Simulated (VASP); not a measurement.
Method: PBE GGA, VASP's PBE PAW potentials (set 64) (plane waves; VASP).

A VASP calculation is set up with these files.

**POSCAR**
```
ZrO2
1
   -0.0063979979     2.5591991735     2.5591991735
    2.5528011756     0.0000000000     2.5528011756
    2.5591991735     2.5591991735    -0.0063979979
Zr O
1 2
Direct
  0.0000000000   0.0000000000   0.0000000000
  0.2500000000   0.2500000000   0.2500000000
  0.7500000000   0.7500000000   0.7500000000
```

INCAR:
```
SYSTEM = ZrO2
PREC = Accurate; ENCUT = 600; LREAL = .False.
LASPH = .True.
EDIFF = 1E-7; NELM = 100; ALGO = Normal
LMAXMIX = 4
ISMEAR = 0; SIGMA = 0.05
GGA = PE
ISIF = 2
LWAVE = .False.; LCHARG = .False.
```

File KPOINTS:
```
Automatic mesh
0
Gamma
8 8 8
0 0 0
```

POTCAR, in this order: Zr_sv O (PBE.64 set). Program: vasp_std.

Problem. What will the output report for the number of irreducible k-points (NKPTS), number of bands (NBANDS), largest plane-wave count, number of space-group operations, FFT grid (NGX, NGY, NGZ)?

Solution. 
```
Quantity                                       Value
--------------------------------------  ------------
number of irreducible k-points (NKPTS)            95
number of bands (NBANDS)                          16
largest plane-wave count                        1139
number of space-group operations                   8
FFT grid (NGX, NGY, NGZ)                30 × 30 × 30
```

The compound is ZrO2 in the fluorite structure, the high-temperature cubic form, which is unstable at 0 K; the monoclinic form is the stable one. This cell was strained or had an atom moved on purpose.
